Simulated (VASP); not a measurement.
A run of VASP 6.6.1 is set up as follows.

File INCAR:

```
ALGO = Fast
EDIFF = 1E-6
ENCUT = 520
GGA = PE
ISIF = 2
ISMEAR = -1
LASPH = T
LCHARG = F
LREAL = F
LWAVE = F
NBANDS = 39
NELM = 100
PREC = Accurate
SIGMA = 0.05
```

Contents of KPOINTS:

```
k-points
0
Gamma
  3 3 3
```

File POSCAR:

```
HgPd2I4
1.0
   -0.0493860000      6.1030260000     -0.0255290000
    6.1102110000     -0.0493860000     -0.0034260000
    3.0338550000      3.0524720000     -6.2598810000
I Pd Hg
4 2 1
Direct
    0.4011867625      0.4124967629      0.7044943649
    0.5983788634      0.1014077589      0.2592591717
    0.1407378789      0.5822102429      0.2614304410
    0.2272764312      0.7401253545      0.5070994465
    0.8685767189      0.8860231915      0.7237451622
    0.7411538785      0.2296747022      0.4952243049
    0.9965167446      0.0432177696      0.0009381744
```

Potentials or basis: VASP PAW PBE potentials, release 64 (I, Pd, Hg).

Run with:

```console
$ cat potpaw_PBE.64/I/POTCAR potpaw_PBE.64/Pd/POTCAR potpaw_PBE.64/Hg/POTCAR > POTCAR
$ mpirun -np 1 vasp_std > vasp.out
```

(1) Estimate the band gap on the k mesh.

(2) What does it give for the pressure?

(3) Estimate the largest force.

Answers

(1) none (metal or under the smearing width).

(2) 12.7 GPa.

(3) 7.128 eV/Å.

Caveat: the k mesh is coarse (spacing up to 0.38 Å⁻¹), so the values aren't converged.

The PBE single point behind this (7 atoms in its input) took 92 s on one MPI rank of Intel Xeon 6975P-C (Granite Rapids). The host was shared with other jobs.
